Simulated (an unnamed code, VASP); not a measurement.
# PtSe2: VASP beside the unnamed code, part 2 of 2

Aim: how closely do two programs agree when they are given the same cell, functional and k mesh? The cell is taken from a series of runs on this material, whose earlier steps may have relaxed, scaled, displaced or heated it; both programs get it as it stands.

VASP 6.6.1 and the unnamed code.

So far: Starting point; the unnamed code: zone-centre phonons, PBE.

**3. VASP: zone-centre phonons, PBE**

Level of this step: PBE, zero-moment start; plane waves and PAW (Pt, Se) (VASP).

The same cell, functional, mesh and smearing now go to VASP, with its own data sets.

Lines of VASP's logs that name or quote its potential files are left out.

Input file INCAR:

```
SYSTEM = PtSe2
PREC = Accurate
ENCUT = 500
EDIFF = 1E-08
NELM = 200
ISMEAR = 0
SIGMA = 0.05
LREAL = .FALSE.
ALGO = Normal
GGA = PE
NBANDS = 18
ISPIN = 2
MAGMOM = 0 0 0
LASPH = .TRUE.
LMAXMIX = 4
LORBIT = 11
LWAVE = .FALSE.
LCHARG = .FALSE.
ISIF = 2
IBRION = 8
GGA_COMPAT = .FALSE.
NELMDL = -8
KPAR = 2
```

Input file POSCAR:

```
PtSe2
1.0
    3.6403644546      0.0000000000      0.0000000000
   -1.8201822273      3.1526480967      0.0000000000
    0.0000000000      0.0000000000     30.4600000000
Pt Se
1 2
Direct
    0.3333333333      0.6666666667      0.3282994091
    0.6666666666      0.3333333334      0.3765500768
    0.6666666666      0.3333333334      0.2800487414
```

Input file KPOINTS:

```
Automatic mesh
0
Gamma
18 18 1
0 0 0
```

Potentials, in the order of the species: Pt and Se (PBE family, release 64).

On the command line:

```sh
> mpirun -np 2 vasp_std
```

Numbers of over 12 decimals in the logs are rounded to 6 here.

Log:

```text
[banner, memory and clock lines left out]
running    2 mpi-ranks, on    1 nodes
 distrk:  each k-point on    1 cores,    2 groups
 distr:  one band on    1 cores,    1 groups

 POSCAR found type information on POSCAR PtSe
 POSCAR found :  2 types and       3 ions
 LDA part: xc-table for (Slater+PW92), standard interpolation
 POSCAR, INCAR and KPOINTS ok, starting setup
 FFT: planning ... GRIDC
 FFT: planning ... GRID_SOFT
 FFT: planning ... GRID
 WAVECAR not read
 entering main loop
       N       E                     dE             d eps       ncg     rms          rms(c)
DAV:   1     0.167961237742E+03    0.16796E+03   -0.66195E+03  2664   0.827E+02
DAV:   2     0.544494574617E+01   -0.16252E+03   -0.15378E+03  4338   0.149E+02
DAV:   3    -0.131725593119E+02   -0.18618E+02   -0.18447E+02  3336   0.632E+01
DAV:   4    -0.135009487322E+02   -0.32839E+00   -0.32666E+00  3482   0.984E+00
DAV:   5    -0.135062701646E+02   -0.53214E-02   -0.53201E-02  3652   0.121E+00
DAV:   6    -0.135064019686E+02   -0.13180E-03   -0.13180E-03  3668   0.175E-01
DAV:   7    -0.135064072083E+02   -0.52397E-05   -0.52397E-05  3928   0.290E-02
DAV:   8    -0.135064073436E+02   -0.13532E-06   -0.13524E-06  3764   0.353E-03    0.126E+01
DAV:   9    -0.131631816529E+02    0.34323E+00   -0.44940E+00  3122   0.152E+01    0.849E+00
DAV:  10    -0.130410257446E+02    0.12216E+00   -0.17717E+00  3046   0.118E+01    0.354E+00
DAV:  11    -0.129318781989E+02    0.10915E+00   -0.31824E-01  3188   0.454E+00    0.380E-01
DAV:  12    -0.129322411334E+02   -0.36293E-03   -0.22621E-02  3372   0.973E-01    0.217E-01
DAV:  13    -0.129320421254E+02    0.19901E-03   -0.12287E-03  3444   0.250E-01    0.858E-02
DAV:  14    -0.129320222759E+02    0.19849E-04   -0.97272E-05  3478   0.610E-02    0.323E-02
[...]
DAV:  25    -0.129321303820E+02   -0.66011E-06   -0.81143E-09  2650   0.242E-04    0.111E-04
DAV:  26    -0.129321306523E+02   -0.27033E-06   -0.20388E-09  2776   0.126E-04    0.679E-05
DAV:  27    -0.129321308116E+02   -0.15931E-06    0.22271E-10  2812   0.773E-05    0.255E-05
DAV:  28    -0.129321309633E+02   -0.15161E-06   -0.27400E-10  2718   0.727E-05    0.472E-05
DAV:  29    -0.129321310028E+02   -0.39546E-07    0.72445E-10  2874   0.485E-05    0.101E-05
DAV:  30    -0.129321310538E+02   -0.50990E-07    0.67848E-10  2548   0.439E-05    0.304E-05
DAV:  31    -0.129321310725E+02   -0.18681E-07    0.78057E-10  2652   0.358E-05    0.345E-06
DAV:  32    -0.129321310765E+02   -0.40741E-08    0.84769E-10  2362   0.114E-05
   1 F= -.12932131E+02 E0= -.12929969E+02  d E =-.432327E-02  mag=     0.0000
 Linear response reoptimize wavefunctions to high precision
DAV:   1    -0.129321310831E+02   -0.65240E-08    0.82667E-10  2322   0.126E-05
DAV:   2    -0.129321310830E+02    0.23647E-10    0.85244E-10  2822   0.247E-06
 Linear response DOF=           4
 Linear response progress:
  Degree of freedom:   1/  4
       N       E                     dE             d eps       ncg     rms          rms(c)
RMM:   1    -0.257161770204E+00   -0.25716E+00   -0.27666E-01 21822   0.308E+00
RMM:   2    -0.251952048072E+00    0.52097E-02   -0.70830E-03 18498   0.458E-01    0.187E-01
RMM:   3    -0.251963223358E+00   -0.11175E-04   -0.37543E-04 18055   0.104E-01    0.114E-01
RMM:   4    -0.252556975513E+00   -0.59375E-03   -0.57961E-04 19432   0.120E-01    0.225E-02
RMM:   5    -0.252502103824E+00    0.54872E-04   -0.25613E-05 19220   0.332E-02    0.846E-03
RMM:   6    -0.252496760611E+00    0.53432E-05   -0.41788E-06 19944   0.101E-02    0.190E-03
RMM:   7    -0.252484326810E+00    0.12434E-04   -0.53716E-06 20539   0.483E-03    0.111E-03
RMM:   8    -0.252477102065E+00    0.72247E-05   -0.83880E-06 20387   0.169E-03    0.215E-04
RMM:   9    -0.252475775417E+00    0.13266E-05   -0.27349E-06 21755   0.549E-04    0.991E-05
RMM:  10    -0.252474853947E+00    0.92147E-06   -0.66931E-07 21057   0.293E-04    0.281E-05
RMM:  11    -0.252475051133E+00   -0.19719E-06   -0.30193E-07 23153   0.170E-04    0.213E-05
RMM:  12    -0.252475215569E+00   -0.16444E-06   -0.10956E-07 22170   0.140E-04    0.117E-05
RMM:  13    -0.252475385471E+00   -0.16990E-06   -0.89492E-08 21609   0.143E-04    0.301E-06
RMM:  14    -0.252475370985E+00    0.14486E-07   -0.11242E-07 22782   0.130E-04    0.254E-06
RMM:  15    -0.252475354297E+00    0.16687E-07   -0.75261E-08 19832   0.128E-04    0.134E-06
RMM:  16    -0.252475343876E+00    0.10422E-07   -0.79451E-08 20828   0.128E-04    0.155E-07
RMM:  17    -0.252475344640E+00   -0.76406E-09   -0.70744E-08 18762   0.128E-04    0.184E-07
 first order change of Fermi-energy   0.14778E-03
 force on displaced ion       1 direction 1 :  -4.191  -0.005   0.000
 Linear response progress:
  Degree of freedom:   2/  4
       N       E                     dE             d eps       ncg     rms          rms(c)
RMM:   1    -0.291678306445E+00   -0.29168E+00   -0.25894E-01  5113   0.303E+00
RMM:   2    -0.285998803367E+00    0.56795E-02   -0.73026E-03  4263   0.511E-01    0.255E-01
RMM:   3    -0.286520110527E+00   -0.52131E-03   -0.23754E-03  4942   0.185E-01    0.218E-01
RMM:   4    -0.285506729622E+00    0.10134E-02   -0.82585E-04  4800   0.105E-01    0.111E-01
RMM:   5    -0.285976721488E+00   -0.46999E-03   -0.14529E-04  4787   0.715E-02    0.855E-03
RMM:   6    -0.285981187190E+00   -0.44657E-05   -0.37929E-06  4706   0.116E-02    0.510E-03
RMM:   7    -0.285970822087E+00    0.10365E-04   -0.18112E-06  4790   0.622E-03    0.112E-03
RMM:   8    -0.285966468248E+00    0.43538E-05   -0.31787E-07  4805   0.226E-03    0.609E-04
RMM:   9    -0.285963608396E+00    0.28599E-05   -0.18577E-07  4841   0.975E-04    0.181E-04
RMM:  10    -0.285964468888E+00   -0.86049E-06   -0.13459E-07  4969   0.355E-04    0.123E-04
RMM:  11    -0.285965155075E+00   -0.68619E-06   -0.28098E-07  4853   0.377E-04    0.722E-05
RMM:  12    -0.285965181358E+00   -0.26283E-07   -0.22109E-07  5048   0.323E-04    0.437E-05
RMM:  13    -0.285964710592E+00    0.47077E-06    0.30785E-07  4996   0.235E-04    0.158E-05
RMM:  14    -0.285964659144E+00    0.51448E-07   -0.45282E-07  5094   0.175E-04    0.128E-05
RMM:  15    -0.285964694866E+00   -0.35721E-07    0.33422E-08  5106   0.132E-04    0.739E-06
RMM:  16    -0.285964707336E+00   -0.12470E-07   -0.12948E-07  5100   0.123E-04    0.328E-06
RMM:  17    -0.285964735778E+00   -0.28442E-07   -0.82065E-08  5067   0.119E-04    0.291E-06
RMM:  18    -0.285964743895E+00   -0.81171E-08   -0.55557E-08  4846   0.108E-04    0.223E-06
 first order change of Fermi-energy   0.14036E-03
 force on displaced ion       1 direction 3 :  -0.000   0.000  -4.386
 Linear response progress:
  Degree of freedom:   3/  4
       N       E                     dE             d eps       ncg     rms          rms(c)
RMM:   1    -0.743521060564E-01   -0.74352E-01    0.51964E-02 28870   0.140E+00
RMM:   2    -0.735464103125E-01    0.80570E-03   -0.21312E-03 18644   0.223E-01    0.968E-02
RMM:   3    -0.734935150624E-01    0.52895E-04   -0.10297E-04 19456   0.498E-02    0.559E-02
RMM:   4    -0.734968342441E-01   -0.33192E-05   -0.36398E-05 20650   0.320E-02    0.821E-03
RMM:   5    -0.735057952530E-01   -0.89610E-05   -0.76383E-07 21319   0.737E-03    0.165E-03
RMM:   6    -0.735058506832E-01   -0.55430E-07    0.31512E-07 22029   0.194E-03    0.831E-04
RMM:   7    -0.735056564595E-01    0.19422E-06    0.60874E-07 21753   0.661E-04    0.460E-04
RMM:   8    -0.735051291312E-01    0.52733E-06    0.63490E-07 21534   0.493E-04    0.891E-05
RMM:   9    -0.735051658285E-01   -0.36697E-07    0.22813E-07 22180   0.185E-04    0.400E-05
RMM:  10    -0.735052049347E-01   -0.39106E-07    0.27472E-08 22082   0.120E-04    0.194E-05
RMM:  11    -0.735052374275E-01   -0.32493E-07   -0.14086E-08 21709   0.108E-04    0.499E-06
RMM:  12    -0.735052441460E-01   -0.67185E-08    0.23726E-08 22721   0.908E-05    0.259E-06
 first order change of Fermi-energy  -0.37163E-04
 force on displaced ion       2 direction 1 :  -2.599  -0.001  -0.000
 Linear response progress:
  Degree of freedom:   4/  4
       N       E                     dE             d eps       ncg     rms          rms(c)
RMM:   1    -0.116571067606E+00   -0.11657E+00    0.52245E-02  5957   0.137E+00
RMM:   2    -0.115838361471E+00    0.73271E-03   -0.20258E-03  4400   0.235E-01    0.226E-01
RMM:   3    -0.115736259654E+00    0.10210E-03   -0.62608E-04  4876   0.103E-01    0.148E-01
RMM:   4    -0.115559247491E+00    0.17701E-03   -0.63996E-04  4970   0.923E-02    0.109E-01
RMM:   5    -0.115360267832E+00    0.19898E-03   -0.99014E-05  4864   0.431E-02    0.150E-02
RMM:   6    -0.115361411161E+00   -0.11433E-05   -0.69265E-06  4805   0.130E-02    0.707E-03
RMM:   7    -0.115364364773E+00   -0.29536E-05   -0.19909E-06  4752   0.788E-03    0.221E-03
RMM:   8    -0.115361746930E+00    0.26178E-05   -0.25181E-07  4860   0.151E-03    0.688E-04
RMM:   9    -0.115359812253E+00    0.19347E-05   -0.14434E-07  4933   0.786E-04    0.130E-04
RMM:  10    -0.115359814058E+00   -0.18050E-08   -0.13238E-07  4973   0.280E-04    0.590E-05
RMM:  11    -0.115359817348E+00   -0.32901E-08   -0.23213E-07  5003   0.234E-04    0.313E-05
RMM:  12    -0.115359764559E+00    0.52789E-07   -0.25464E-07  5038   0.173E-04    0.225E-05
RMM:  13    -0.115359720830E+00    0.43729E-07   -0.35923E-08  5108   0.181E-04    0.148E-05
RMM:  14    -0.115359726608E+00   -0.57777E-08   -0.38775E-07  5177   0.161E-04    0.844E-06
RMM:  15    -0.115359749360E+00   -0.22752E-07   -0.13964E-07  5168   0.140E-04    0.346E-06
RMM:  16    -0.115359754532E+00   -0.51723E-08   -0.22046E-07  4984   0.105E-04    0.259E-06
RMM:  17    -0.115359764528E+00   -0.99955E-08   -0.17933E-07  5059   0.105E-04    0.156E-06
RMM:  18    -0.115359770318E+00   -0.57904E-08   -0.17299E-07  4949   0.971E-05    0.106E-06
RMM:  19    -0.115359777907E+00   -0.75891E-08   -0.11654E-07  4789   0.969E-05    0.645E-07
RMM:  20    -0.115359779146E+00   -0.12385E-08   -0.13443E-07  4804   0.954E-05    0.410E-07
RMM:  21    -0.115359779430E+00   -0.28372E-09   -0.11484E-07  4880   0.955E-05    0.224E-07
RMM:  22    -0.115359779587E+00   -0.15718E-09   -0.11875E-07  4810   0.952E-05    0.141E-07
RMM:  23    -0.115359779514E+00    0.72220E-10   -0.11726E-07  4541   0.950E-05    0.104E-07
RMM:  24    -0.115359779574E+00   -0.59494E-10   -0.12440E-07  4829   0.951E-05    0.489E-08
 first order change of Fermi-energy  -0.94882E+00
 force on displaced ion       2 direction 3 :  -0.000  -0.000  -6.194
 Linear response finished
```

Parts of OUTCAR (step 3):

```text
ion  position               nearest neighbor table
   1  0.333  0.667  0.328-   3 2.56   2 2.56   3 2.56   2 2.56   3 2.56   2 2.56
   2  0.667  0.333  0.377-   1 2.56   1 2.56   1 2.56
   3  0.667  0.333  0.280-   1 2.56   1 2.56   1 2.56

  LATTYP: Found a hexagonal cell.
 ALAT       =     3.6403644546
 C/A-ratio  =     8.3672940937

 Subroutine GETGRP returns: Found 12 space group operations
 (whereof  6 operations were pure point group operations)

The static configuration has the point symmetry C_3v.
 The point group associated with its full space group is D_3h.

 Found     37 irreducible k-points:

   k-points           NKPTS =     37   k-points in BZ     NKDIM =     37   number of bands    NBANDS=     18

   dimension x,y,z NGX =    28 NGY =   28 NGZ =  224
   dimension x,y,z NGXF=    56 NGYF=   56 NGZF=  448

   ENCUT  =  500.0 eV  36.75 Ry    6.06 a.u.   6.64  6.64 55.54*2*pi/ulx,y,z

   NELECT =      22.0000    total number of electrons

 k-points in reciprocal lattice and weights: Automatic mesh
   0.00000000  0.00000000  0.00000000       0.003
   0.05555556  0.00000000  0.00000000       0.019
   0.11111111  0.00000000  0.00000000       0.019
   0.16666667  0.00000000  0.00000000       0.019
   0.22222222  0.00000000  0.00000000       0.019
   0.27777778  0.00000000  0.00000000       0.019
   0.33333333  0.00000000  0.00000000       0.019
   0.38888889  0.00000000  0.00000000       0.019
   0.44444444  0.00000000  0.00000000       0.019
[...]
0.33333333  0.27777778  0.00000000       0.037
   0.33333333  0.33333333  0.00000000       0.006

 average (electrostatic) potential at core
       1 -77.3357       2 -62.0927       3 -62.0927

  Total        0.0027588      0.0027588     -0.0304375      0.0000000     -0.0000000      0.0000000
  in kB        0.0126440      0.0126440     -0.1394983      0.0000000     -0.0000000      0.0000000
  external PRESSURE =      -0.0380701 kB  Pullay stress =       0.0000000 kB

  energy-cutoff  :      500.00
  volume of cell :      349.58
      direct lattice vectors                 reciprocal lattice vectors
     3.640364455  0.000000000  0.000000000     0.274697771  0.158596832  0.000000000
    -1.820182227  3.152648097  0.000000000     0.000000000  0.317193664  0.000000000
     0.000000000  0.000000000 30.460000000     0.000000000  0.000000000  0.032829941

 POSITION                                       TOTAL-FORCE (eV/Angst)
 -----------------------------------------------------------------------------------
     -0.00000      2.10177     10.00000         0.000000     -0.000000     -0.000000
      1.82018      1.05088     11.46972        -0.000000      0.000000     -0.005871
      1.82018      1.05088      8.53028        -0.000000      0.000000      0.005871
 -----------------------------------------------------------------------------------
    total drift:                                0.000000     -0.000000     -0.000001

 Eigenvectors and eigenvalues of the dynamical matrix
 ----------------------------------------------------

   1 f  =    5.616801 THz    35.291401 2PiTHz  187.356309 cm-1    23.229211 meV
             X         Y         Z           dx          dy          dz
     -0.000000  2.101765 10.000000    -0.000000    0.000000   -0.000000
      1.820182  1.050883 11.469715    -0.000000    0.000000   -0.707107
      1.820182  1.050883  8.530285     0.000000   -0.000000    0.707107

   2 f  =    3.505809 THz    22.027645 2PiTHz  116.941186 cm-1    14.498853 meV
             X         Y         Z           dx          dy          dz
     -0.000000  2.101765 10.000000    -0.000000    0.000000    0.668617
      1.820182  1.050883 11.469715    -0.000000   -0.000000   -0.525810
      1.820182  1.050883  8.530285     0.000000   -0.000000   -0.525810

   3 f  =    3.428177 THz    21.539869 2PiTHz  114.351664 cm-1    14.177793 meV
             X         Y         Z           dx          dy          dz
     -0.000000  2.101765 10.000000     0.668431    0.000007    0.000000
      1.820182  1.050883 11.469715    -0.525928   -0.000006   -0.000000
      1.820182  1.050883  8.530285    -0.525928   -0.000006   -0.000000

   4 f  =    3.428177 THz    21.539869 2PiTHz  114.351664 cm-1    14.177793 meV
             X         Y         Z           dx          dy          dz
     -0.000000  2.101765 10.000000    -0.000007    0.668431   -0.000000
      1.820182  1.050883 11.469715     0.000006   -0.525928    0.000000
      1.820182  1.050883  8.530285     0.000006   -0.525928    0.000000

   5 f  =    3.095974 THz    19.452576 2PiTHz  103.270564 cm-1    12.803912 meV
             X         Y         Z           dx          dy          dz
     -0.000000  2.101765 10.000000    -0.000000    0.000000   -0.000000
      1.820182  1.050883 11.469715    -0.707107   -0.000009    0.000000
      1.820182  1.050883  8.530285     0.707107    0.000009    0.000000

   6 f  =    3.095974 THz    19.452576 2PiTHz  103.270564 cm-1    12.803912 meV
             X         Y         Z           dx          dy          dz
     -0.000000  2.101765 10.000000    -0.000000   -0.000000   -0.000000
      1.820182  1.050883 11.469715    -0.000009    0.707107    0.000000
      1.820182  1.050883  8.530285     0.000009   -0.707107    0.000000

   7 f/i=    0.001119 THz     0.007029 2PiTHz    0.037317 cm-1     0.004627 meV
             X         Y         Z           dx          dy          dz
     -0.000000  2.101765 10.000000    -0.000000   -0.000000   -0.743607
      1.820182  1.050883 11.469715    -0.000000   -0.000000   -0.472783
      1.820182  1.050883  8.530285    -0.000000   -0.000000   -0.472783

   8 f/i=    0.001949 THz     0.012245 2PiTHz    0.065004 cm-1     0.008060 meV
             X         Y         Z           dx          dy          dz
     -0.000000  2.101765 10.000000    -0.414398    0.617636   -0.000000
      1.820182  1.050883 11.469715    -0.263341    0.392494   -0.000000
      1.820182  1.050883  8.530285    -0.263341    0.392494   -0.000000

   9 f/i=    0.001949 THz     0.012245 2PiTHz    0.065004 cm-1     0.008060 meV
             X         Y         Z           dx          dy          dz
     -0.000000  2.101765 10.000000    -0.617636   -0.414398    0.000000
      1.820182  1.050883 11.469715    -0.392494   -0.263341    0.000000
      1.820182  1.050883  8.530285    -0.392494   -0.263341    0.000000

 ELASTIC MODULI CONTR FROM IONIC RELAXATION (kBar)
 Direction    XX          YY          ZZ          XY          YZ          ZX
 --------------------------------------------------------------------------------
 XX        -191.6263    -70.8748   -162.7583      0.0000      0.0000      0.0000
 YY         -70.8748   -191.6263   -162.7583     -0.0000     -0.0000     -0.0000
 ZZ        -162.7583   -162.7583   -201.8298     -0.0000      0.0000     -0.0000
 XY           0.0000     -0.0000     -0.0000    -60.3757      0.0000     -0.0000
 YZ           0.0000     -0.0000      0.0000      0.0000    -58.1721     -0.0000
 ZX           0.0000     -0.0000     -0.0000     -0.0000     -0.0000    -58.3384
 --------------------------------------------------------------------------------

 magnetization (x)
# of ion       s       p       d       tot
------------------------------------------
    1        0.000   0.000   0.000   0.000
    2       -0.000   0.000   0.000   0.000
    3       -0.000   0.000   0.000   0.000
--------------------------------------------------
tot          0.000   0.000   0.000   0.000
```

**4. Differences**

Known differences besides the potentials themselves: the unnamed code cuts the interaction across the vacuum, VASP repeats the sheet without a dipole correction; the data sets hold 50 valence electrons in the unnamed code (on its default PAW (the set named soft_2) files) and 22 in VASP; the cutoff is 420 eV in the unnamed code and 500 eV in VASP. Total energies have different zeros and are not compared.

Compared:

| quantity | unnamed code | VASP | difference |
| --- | --- | --- | --- |
| optical mode 1 to 2 (cm⁻¹) | 102.1 | 103.3 | -1.16 % |
| optical mode 3 to 4 (cm⁻¹) | 113.3 | 114.4 | -0.91 % |
| optical mode 5 (cm⁻¹) | 115.0 | 116.9 | -1.67 % |
| optical mode 6 (cm⁻¹) | 186.9 | 187.4 | -0.24 % |

Modes are paired by rising frequency, not by their patterns, so a pair may set unlike modes beside each other; they are those without the splitting of longitudinal modes. Moments aren't recorded for both runs of this pair, so they may hold unlike magnetic states. Where the cell holds vacuum, a pressure given here is an average over it and none of the material.

**5. Summary of results**

| Quantity | Value |
| --- | --- |
| r.m.s. difference of the optical zone-centre modes, each program's sorted by frequency (zone-centre phonons, PBE) | 1.2 cm⁻¹ |
| difference in optical mode 5 (zone-centre phonons, PBE) | -1.7 % |

What this shows: The r.m.s. difference of the optical zone-centre modes, each program's sorted by frequency is 1.2 cm⁻¹ (zone-centre phonons, PBE). The data sets hold unlike numbers of valence electrons (50 in the unnamed code and 22 in VASP), so part of the differences may come from the potentials. Among the rows given in per cent, the largest difference of the zone-centre phonons, PBE pair is in optical mode 5, -1.7 %. How closely two codes agree says nothing of how well the functional describes the real material.

[Lines on the potential files, build, host, timing and source positions are cut from VASP's logs without a mark.]

[Logs are printed without paths, hosts, clocks, repeated set-up lines and the standing remarks that a program may print on its own settings, such as how far it seeks lower states.]

[Hosts, paths, dates, database ids (printed as entryN), source tags and the programs' standing remarks are cut or masked in the printed files.]

[VASP runs that did not converge can be left out without a line of their own.]
